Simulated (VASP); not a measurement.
Input:

```
CELL_PARAMETERS angstrom
      0.00000     3.32689     3.32689
      3.32689     0.00000     3.32689
      3.32689     3.32689     0.00000
ATOMIC_POSITIONS crystal
  Sn 0.00000 0.00000 0.00000
  Sn 0.25000 0.25000 0.25000
```

Calculation: PBE GGA, VASP's PBE PAW potentials (set 64) (plane waves; VASP). Settings: 520 eV cut-off, 9×9×9 Γ-centred mesh, first-order Methfessel-Paxton smearing of 0.10 eV, potentials Sn_d.

Unless said otherwise, spin-orbit coupling is left out, though it shifts the bands of the heavy elements here.

Q: Estimate the energy per atom (σ→0), band gap (on the k-mesh) with the smallest direct gap where there is one.

A: 
```yaml
band gap (on the k-mesh): none (metal, semimetal or under 0.01 eV)
energy per atom (σ→0): -3.844 eV/atom
```

Only differences to runs with the same potentials and settings are physical.

The compound is Sn in the diamond structure, grey tin, stable below 13 °C. It was relaxed first, which changed the volume by +8 %. The start is the result of an earlier pass.
